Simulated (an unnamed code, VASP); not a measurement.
## Zn5Se2S3 in two plane-wave programs

Aim: how closely do two programs agree when they are given the same cell, functional and k mesh? The cell is invented: As first built, before any earlier steps moved the atoms or strained the cell (in the runner's words): Se for half of the S in the ZnS structure of space group R3m. It may not be a known or stable phase. The cell is taken from a series of runs on this material, whose earlier steps may have relaxed, scaled, displaced or heated it; both programs get it as it stands.

Program: the unnamed code. Level of theory: plane waves, with VASP 6.6.1 beside it; PBE and LDA. Results are calculated unless marked as measured.

## 1. Starting point

The structure is trigonal, space group R3m (No. 160). The conventional cell has a = 3.928 Å, b = 3.928 Å, c = 48.295 Å, α = 90.00°, β = 90.00°, γ = 120.00°. Nearest to Zn lie 4 Se at 2.44 to 2.47 Å. Zn has 3 S at 2.39 Å and 1 Se at 2.48 Å nearest. Nearest to Zn lie 4 S at 2.37 to 2.39 Å. Zn has 1 S at 2.36 Å and 3 Se at 2.44 Å nearest. Zn has 4 S at 2.36 to 2.39 Å nearest. S has 4 Zn at 2.36 to 2.39 Å nearest. It derives from ZnS. As first built, before any earlier steps moved the atoms or strained the cell (in the runner's words): Se for half of the S in the ZnS structure of space group R3m. Farther neighbours and most contacts between anions are not listed.

## 2. VASP: single point, PBE

With cell and atoms fixed, the geometry can't cause a difference; cores, projectors, grids and the points listed under the comparison can.

Lines of VASP's logs that name or quote its potential files are left out.

INCAR

```
SYSTEM = Zn5Se2S3
PREC = Accurate
ENCUT = 400
EDIFF = 1E-06
NELM = 120
ISMEAR = 0
SIGMA = 0.01
LREAL = .FALSE.
ALGO = Normal
GGA = PE
NBANDS = 55
LORBIT = 11
LWAVE = .FALSE.
LCHARG = .FALSE.
ISIF = 2
LASPH = .TRUE.
GGA_COMPAT = .FALSE.
EFERMI = MIDGAP
KPAR = 2
```

POSCAR

```
Zn5Se2S3
1.0
    3.9275347800      0.0000000000      0.0000000000
    1.9637673900      3.4013448940      0.0000000000
    1.9637673900     -1.1337816310     16.0982367330
Zn S Se
5 3 2
Direct
    0.2002885778      0.3998557111      0.1995671333
    0.7265703852      0.1367148074      0.4101444222
    0.9310768234      0.5344615883      0.6033847649
    0.0071326572      0.9964336714      0.9893010142
    0.4688484738      0.2655757631      0.7967272893
    0.1047391220      0.9476304390      0.8428913170
    0.5666882214      0.2166558893      0.6499676679
    0.0291007720      0.4854496140      0.4563488420
    0.3027578948      0.3486210526      0.0458631578
    0.8294790724      0.0852604638      0.2557813914
```

KPOINTS

```
Automatic mesh
0
Gamma
8 8 8
0 0 0
```

PAW data sets: Zn, S and Se (PBE family, release 64).

Launch:

```sh
> mpirun -np 2 vasp_std
```

Numbers of over 12 decimals in the logs are rounded to 6 here.

What it wrote:

```text
[banner, memory and clock lines left out]
running    2 mpi-ranks, on    1 nodes
 distrk:  each k-point on    1 cores,    2 groups
 distr:  one band on    1 cores,    1 groups

 POSCAR found type information on POSCAR ZnS Se
 POSCAR found :  3 types and      10 ions
 LDA part: xc-table for (Slater+PW92), standard interpolation
 POSCAR, INCAR and KPOINTS ok, starting setup
 FFT: planning ... GRIDC
 FFT: planning ... GRID_SOFT
 FFT: planning ... GRID
 WAVECAR not read
 entering main loop
       N       E                     dE             d eps       ncg     rms          rms(c)
DAV:   1     0.666733552112E+03    0.66673E+03   -0.34942E+04  7150   0.161E+03
DAV:   2     0.580367134098E+02   -0.60870E+03   -0.58640E+03  7182   0.395E+02
DAV:   3    -0.301520670428E+02   -0.88189E+02   -0.86846E+02  7955   0.143E+02
DAV:   4    -0.342855967643E+02   -0.41335E+01   -0.41145E+01  8427   0.316E+01
DAV:   5    -0.343475344279E+02   -0.61938E-01   -0.61904E-01  8285   0.387E+00    0.129E+01
DAV:   6    -0.324365995469E+02    0.19109E+01   -0.41679E+00 10537   0.394E+01    0.998E+00
DAV:   7    -0.325364124283E+02   -0.99813E-01   -0.48417E+00  8096   0.794E+00    0.371E+00
DAV:   8    -0.324684852853E+02    0.67927E-01   -0.31446E-01  9361   0.535E+00    0.127E+00
DAV:   9    -0.324690334902E+02   -0.54820E-03   -0.91437E-02  9516   0.322E+00    0.560E-01
DAV:  10    -0.324691918395E+02   -0.15835E-03   -0.75712E-03  8475   0.140E+00    0.345E-01
DAV:  11    -0.324693333959E+02   -0.14156E-03   -0.11752E-03  8410   0.235E-01    0.288E-01
DAV:  12    -0.324696722140E+02   -0.33882E-03   -0.39392E-04  8602   0.289E-01    0.769E-02
DAV:  13    -0.324697954817E+02   -0.12327E-03   -0.31337E-04  8214   0.121E-01    0.450E-02
DAV:  14    -0.324697981285E+02   -0.26468E-05   -0.34157E-05  8531   0.508E-02    0.365E-02
DAV:  15    -0.324698017551E+02   -0.36267E-05   -0.18351E-05  8396   0.580E-02    0.126E-02
DAV:  16    -0.324698018681E+02   -0.11302E-06   -0.94461E-06  9327   0.505E-02
   1 F= -.32469802E+02 E0= -.32469802E+02  d E =0.000000E+00
```

OUTCAR, selected parts (step 2):

```text
ion  position               nearest neighbor table
   1  0.200  0.400  0.200-  10 2.44  10 2.44  10 2.44   9 2.47
   2  0.727  0.137  0.410-   8 2.39   8 2.39   8 2.39  10 2.48
   3  0.931  0.534  0.603-   8 2.37   7 2.39   7 2.39   7 2.39
   4  0.007  0.996  0.989-   6 2.36   9 2.44   9 2.44   9 2.44
   5  0.469  0.266  0.797-   7 2.36   6 2.39   6 2.39   6 2.39
   6  0.105  0.948  0.843-   4 2.36   5 2.39   5 2.39   5 2.39
   7  0.567  0.217  0.650-   5 2.36   3 2.39   3 2.39   3 2.39
   8  0.029  0.485  0.456-   3 2.37   2 2.39   2 2.39   2 2.39
   9  0.303  0.349  0.046-   4 2.44   4 2.44   4 2.44   1 2.47
  10  0.829  0.085  0.256-   1 2.44   1 2.44   1 2.44   2 2.48

  LATTYP: Found a trigonal (rhomboedric) cell.
 ALAT       =    16.2571543962
 COS(alpha) =     0.9708175989

 Subroutine GETGRP returns: Found  6 space group operations
 (whereof  6 operations were pure point group operations)

The static configuration has the point symmetry C_3v.

 Found     65 irreducible k-points:

   k-points           NKPTS =     65   k-points in BZ     NKDIM =     65   number of bands    NBANDS=     55

   dimension x,y,z NGX =    28 NGY =   28 NGZ =  108
   dimension x,y,z NGXF=    56 NGYF=   56 NGZF=  216

   ENCUT  =  400.0 eV  29.40 Ry    5.42 a.u.   6.40  6.40 26.51*2*pi/ulx,y,z

   NELECT =      90.0000    total number of electrons

 k-points in reciprocal lattice and weights: Automatic mesh
   0.00000000  0.00000000  0.00000000       0.002
   0.12500000  0.00000000  0.00000000       0.012
   0.25000000  0.00000000  0.00000000       0.012
   0.37500000  0.00000000 -0.00000000       0.012
   0.50000000  0.00000000  0.00000000       0.006
   0.00000000  0.12500000  0.00000000       0.012
   0.25000000  0.12500000  0.00000000       0.023
   0.37500000  0.12500000 -0.00000000       0.023
   0.50000000  0.12500000  0.00000000       0.023
[...]
-0.12500000  0.12500000  0.37500000       0.012
   0.00000000  0.00000000  0.50000000       0.002

 average (electrostatic) potential at core
       1 -36.7143       2 -36.8471       3 -36.8543       4 -36.7187       5 -36.8549
       6 -89.1837       7 -89.1794       8 -89.1633       9 -55.5797      10 -55.5651

 E-fermi :   2.6454

 k-point     1 :       0.0000    0.0000    0.0000
  band No.  band energies     occupation
    ...
     41       1.5707      2.00000
     42       1.5749      2.00000
     43       1.5749      2.00000
     44       1.9714      2.00000
     45       1.9714      2.00000
     46       3.3195      0.00000
     47       4.3336      0.00000
     48       4.4871      0.00000
     49       4.8470      0.00000
     50       4.9621      0.00000
    ...

 k-point     2 :       0.1250    0.0000    0.0000
  band No.  band energies     occupation
    ...
     41       1.0350      2.00000
     42       1.0925      2.00000
     43       1.3785      2.00000
     44       1.4487      2.00000
     45       1.8095      2.00000
     46       4.1755      0.00000
     47       4.9636      0.00000
     48       5.0972      0.00000
     49       5.4220      0.00000
     50       5.6719      0.00000
    ...

 k-point     3 :       0.2500    0.0000    0.0000
  band No.  band energies     occupation
    ...
     41       0.6468      2.00000
     42       0.6509      2.00000
     43       0.9945      2.00000
     44       1.0431      2.00000
     45       1.4405      2.00000
     46       5.0250      0.00000
     47       5.2384      0.00000
     48       5.4642      0.00000
     49       5.6571      0.00000
     50       5.9470      0.00000
    ...

  Total       -0.0795161     -0.0795161     -0.0312283      0.0000000     -0.0000000      0.0000000
  in kB       -0.5924020     -0.5924020     -0.2326539      0.0000000     -0.0000000      0.0000000
  external PRESSURE =      -0.4724860 kB  Pullay stress =       0.0000000 kB

  energy-cutoff  :      400.00
  volume of cell :      215.05
      direct lattice vectors                 reciprocal lattice vectors
     3.927534780  0.000000000  0.000000000     0.254612640 -0.147000676 -0.041412403
     1.963767390  3.401344894  0.000000000     0.000000000  0.294001353  0.020706201
     1.963767390 -1.133781631 16.098236733     0.000000000  0.000000000  0.062118604

 POSITION                                       TOTAL-FORCE (eV/Angst)
 -----------------------------------------------------------------------------------
      1.96377      1.13378      3.21268        -0.000000      0.000000      0.003898
      3.92753      0.00000      6.60260        -0.000000      0.000000      0.006573
      5.89130      1.13378      9.71343        -0.000000     -0.000000     -0.001056
      3.92753      2.26756     15.92600         0.000000     -0.000000     -0.011631
      3.92753      0.00000     12.82590        -0.000000     -0.000000     -0.005745
      3.92753      2.26756     13.56906        -0.000000     -0.000000     -0.000459
      3.92753      0.00000     10.46333        -0.000000      0.000000      0.004065
      1.96377      1.13378      7.34641        -0.000000      0.000000      0.001685
      1.96377      1.13378      0.73832         0.000000      0.000000      0.004503
      3.92753      0.00000      4.11763         0.000000     -0.000000     -0.001834
 -----------------------------------------------------------------------------------
    total drift:                               -0.000043      0.000030      0.002344

  FREE ENERGIE OF THE ION-ELECTRON SYSTEM (eV)
  ---------------------------------------------------
  free  energy   TOTEN  =       -32.4698018681 eV

  energy  without entropy=      -32.4698018681  energy(sigma->0) =      -32.46980187

 total charge
# of ion       s       p       d       tot
------------------------------------------
    1        0.534   0.451   9.786  10.770
    2        0.507   0.423   9.791  10.721
    3        0.506   0.432   9.794  10.731
    4        0.531   0.459   9.789  10.779
    5        0.506   0.433   9.795  10.734
    6        1.317   2.410   0.000   3.727
    7        1.317   2.411   0.000   3.728
    8        1.318   2.409   0.000   3.727
    9        1.436   2.436   0.030   3.902
   10        1.436   2.435   0.030   3.902
--------------------------------------------------
tot          9.408  14.299  49.015  72.722

[... 3 further parts left out ...]
```

The run ends at a pressure of -0.05 GPa, with forces up to 0.012 eV/Å.

## 3. The unnamed code: single point, PBE

The unnamed code runs on its default PAW (the set named soft_2) files.

The same cell, functional and mesh now go to the unnamed code, which takes its cutoff from its data sets.

input.yaml

```yaml
crystal:
  lattice:
    - [3.92753478, 0.0, 0.0]
    - [1.96376739, 3.401344894, 0.0]
    - [1.96376739, -1.133781631, 16.098236733]
  atoms:
    - { symbol: Zn, position: [0.2002885778, 0.3998557111, 0.1995671333] }
    - { symbol: Zn, position: [0.7265703852, 0.1367148074, 0.4101444222] }
    - { symbol: Zn, position: [0.9310768234, 0.5344615883, 0.6033847649] }
    - { symbol: Zn, position: [0.0071326572, 0.9964336714, 0.9893010142] }
    - { symbol: Zn, position: [0.4688484738, 0.2655757631, 0.7967272893] }
    - { symbol: S, position: [0.104739122, 0.947630439, 0.842891317] }
    - { symbol: S, position: [0.5666882214, 0.2166558893, 0.6499676679] }
    - { symbol: Se, position: [0.3027578948, 0.3486210526, 0.0458631578] }
    - { symbol: S, position: [0.029100772, 0.485449614, 0.456348842] }
    - { symbol: Se, position: [0.8294790724, 0.0852604638, 0.2557813914] }
kpoints:
  mp_grid: { grid: [8, 8, 8] }
scf:
  occupations: { method: fixed }
hamiltonian:
  xc: pbe
output:
  eigenvalues: true
  transmission: { leads: [[0, 0]], kmesh: [12, 12], e_range: [0.68, 0.69], de: 0.05 }
```

Launch:

```sh
> dft run input.yaml --threads 2 --pin off --max-ram 4096MiB --backend cpu --events-out ev --progress --plain --runs-dir out
```

What it wrote:

```text
Engine: dft, aarch64-unknown-linux-gnu
Pseudopotentials: kind: paw
Pseudopotential: Zn, paw, valence charge 12, recommended cutoff 420 eV (normal), Zn.paw
Pseudopotential: S, paw, valence charge 6, recommended cutoff 420 eV (normal), S.paw
Pseudopotential: Se, paw, valence charge 16, recommended cutoff 420 eV (normal), Se.paw
Functional definition: PBE
  parameter kappa = 0.804
  parameter beta = 0.066725
  exchange = pbe_x(kappa = kappa, mu = beta*pi^2/3)
  correlation = pbe_c(beta = beta)
Crystal: 10 atoms, lattice volume = 215.055 Å³
Basis set: ecut = 420 eV, 4247 PW (Γ)
Bands: 66, of which v1, the nominal top of the filled ones, is band 55 counted from 1 (54 counted from 0)
Symmetry: 6 space group operations
Space group: R3m (ITA 160), of the structure as read, at distance tolerance 6.0e-5 Å
k-points: 65 of 512 (time reversal used)
Non-local potential: Zn, projectors of the file, l = 0: 2, l = 1: 2, l = 2: 3, l = 3: 1
Non-local potential: S, projectors of the file, l = 0: 2, l = 1: 2, l = 2: 2
Non-local potential: Se, projectors of the file, l = 0: 2, l = 1: 2, l = 2: 3, l = 3: 1
PAW form: soft (Blöchl's): semilocal exchange-correlation on the pseudo side does not see the compensation charge
PAW one-centre angular grid: Zn, 590 points (default); XC on 64 Gauss nodes
PAW one-centre angular grid: S, 110 points (default); XC on 64 Gauss nodes
PAW one-centre angular grid: Se, 590 points (default); XC on 64 Gauss nodes
Initial density: superposition of atomic densities (neutral atoms: chi_scale 0, normalization atom), corrected by the library's trained network
Initial wavefunctions: pseudopotential atomic-orbital guess
Functional: x = pbe(κ = 0.804, μ = 0.219515), c = pbe(β = 0.066725)
SCF iter   1: F=—  HF=-30247.132732 eV  |F-HF|=—  |Δ(HF+E_count)|=         —  Δρ=6.95e-4  dr2=2.95e-3  ethr=1.77e-3  ⟨swp⟩=5.0  Hψ=15098  notcnv=0  defer=541
preconditioner: auto → Resta (q_TF=auto, 2.440 Å⁻¹)  ε∞=6.2  [insulator: Δε(μ)=1.367 eV  Ē_g=10.559 eV  n_scr=60 (ndim 8)  ℏωp=24.0 eV  f_vac=0.070  ε∞_Penn≈6.2]
SCF iter   2: F=—  HF=-30247.132221 eV  |F-HF|=—  |Δ(HF+E_count)|=   5.11e-4  Δρ=4.13e-4  dr2=8.93e-4  ethr=2.68e-6  ⟨swp⟩=2.0  Hψ=8648  notcnv=0  defer=585
SCF iter   3: F=—  HF=-30247.132316 eV  |F-HF|=—  |Δ(HF+E_count)|=   9.55e-5  Δρ=2.54e-4  dr2=1.17e-4  ethr=8.11e-7  ⟨swp⟩=2.0  Hψ=7651  notcnv=0  defer=585
SCF iter   4: F=—  HF=-30247.132236 eV  |F-HF|=—  |Δ(HF+E_count)|=   8.03e-5  Δρ=9.24e-5  dr2=3.23e-5  ethr=1.07e-7  ⟨swp⟩=2.0  Hψ=7523  notcnv=0  defer=459
SCF iter   5: F=—  HF=-30247.132317 eV  |F-HF|=—  |Δ(HF+E_count)|=   8.16e-5  Δρ=6.55e-5  dr2=1.07e-5  ethr=2.94e-8  ⟨swp⟩=2.0  Hψ=7523  notcnv=0  defer=363
SCF iter   6: F=—  HF=-30247.132314 eV  |F-HF|=—  |Δ(HF+E_count)|=   3.66e-6  Δρ=1.94e-5  dr2=1.18e-6  ethr=9.71e-9  ⟨swp⟩=2.0  Hψ=7523  notcnv=0  defer=364
SCF iter   7: F=—  HF=-30247.132314 eV  |F-HF|=—  |Δ(HF+E_count)|=   2.06e-7  Δρ=7.21e-6  dr2=1.50e-7  ethr=1.07e-9  ⟨swp⟩=2.0  Hψ=7523  notcnv=0  defer=365
SCF iter   8: F=-30247.132314 eV  HF=-30247.132314 eV  |F-HF|=1.62e-8  |Δ(HF+E_count)|=   1.49e-7  Δρ=3.43e-6  dr2=2.06e-8  ethr=9.09e-11  ⟨swp⟩=11.9  Hψ=18371  notcnv=0
SCF 1 converged in 8 iterations: F = -30247.132314 eV  dr2 = 2.06e-8
  greatest PAW one-centre occupation: 1.000 electrons in one spin orbital (limit 2), on the Se atom at site 9 (counted from 0), in its partial waves of l = 2
transmission: 80 of 380 steps passed
transmission: 160 of 380 steps passed
[...]
transmission: 380 of 380 steps passed
SCF converged after 8 iterations
Free energy (F): -30247.132314 eV
Harris-Foulkes:  -30247.132314 eV  (|F-HF|=1.62e-8)
Internal energy: -30247.132314 eV  (E = F + TS)
E sigma→0 (E₀):  -30247.132314 eV
Fermi energy:    6.180061 eV
--- Per-component energies (eV) ---
  E_band       = -780.209712
  E_kinetic    = 1211.877143
  E_local      = -17069.486569  (includes V_loc(G=0)·N_el)
  E_nonlocal   = 1966.302406
  E_hartree    = 7697.080052
  E_xc         = -1184.243243
  E_vxc        = -716.615678  (∫ρ·V_xc dr)
  E_paw        = -14766.017536  (= ΣΔE_a)
  E_vpaw       = -1566.441516  (= ΣTr[D̂ρ^β])
  E_aug_tail   = -0.002916  (compensation charges beyond the density's cutoff)
  E_ewald      = -8102.641650
  E_smearing   = -0.000000  (= −TS)
  E_closure    = 0.000000  (closes the sum)
  Σ components = -30247.132314   (vs F -30247.132314, Δ=0.00e0)
--- Band table (eV; the first three rows and the last of 65) ---
  k-point 0: bands = [... 51 lower, 5.7841, 5.7841, 6.1801, 6.1801, 7.5303, 8.5453, 8.7003, 9.0552, ... 7 higher]
  k-point 1: bands = [... 51 lower, 5.7871, 5.7871, 6.1791, 6.1791, 7.5966, 8.5423, 8.6824, 9.0218, ... 7 higher]
  k-point 2: bands = [... 51 lower, 5.7940, 5.7940, 6.1769, 6.1769, 7.7665, 8.5296, 8.6145, 8.9700, ... 7 higher]
  k-point 64: bands = [... 51 lower, 4.0546, 4.2798, 4.4500, 4.5203, 9.9396, 10.1882, 10.2838, 10.5433, ... 7 higher]
--- Transmission ---
  basis      : 121 plane waves across, 20 finite elements along
  points     : 19, standing for a mesh of 12 x 12
  energies   : 1 from 0.680000 to 0.680000 eV about the Fermi level; the leads are filled to 0.675137 eV, and channels, transmission and decay are at 0.680000 eV
  crystal 0  : Zn5S3Se2, at the sites [0, 0], period 16.0982 Å: whole cells are its period
    offset         : up to 0.0000 Å between an atom of the period and one for which it stands
    channels       : 0.000000e0 a spin
    conductance    : none, crystal 0 has no channel at the energies, or these end too early or step too widely for 300 K: set another output.transmission.e_range or a lower de, or, where they end at an eighth of basis.ecutwfc, a higher one
    slowest decay  : 0.1158 /Å at (0.0000, 0.0000)
```

Elapsed: 53 s, on 2 threads of Arm Neoverse V2, shared host; peak memory 0.86 GiB.

The column dr2 measures how far the density is from self-consistency, as an energy; F and HF (Harris–Foulkes) agree once it is small.

## 4. Differences

Known differences besides the potentials themselves: fixed occupations in the unnamed code, narrow Gaussian smearing in VASP; the data sets hold 110 valence electrons in the unnamed code (on its default PAW (the set named soft_2) files) and 90 in VASP; the cutoff is 420 eV in the unnamed code and 400 eV in VASP. Total energies have different zeros and are not compared.

Compared:

```csv
quantity,unnamed code,VASP,difference
gap on the k mesh (eV),1.350,1.348,+0.002
```

A gap on the mesh is an upper bound, since the band edges may lie between its points.

(Part 1 of 2 ends here.)

[Lines on the potential files, build, host, timing and source positions are cut from VASP's logs without a mark.]

[Logs are printed without paths, hosts, clocks, repeated set-up lines and the standing remarks that a program may print on its own settings, such as how far it seeks lower states.]

[Hosts, paths, dates, database ids (printed as entryN), source tags and the programs' standing remarks are cut or masked in the printed files.]

[VASP runs that did not converge can be left out without a line of their own.]
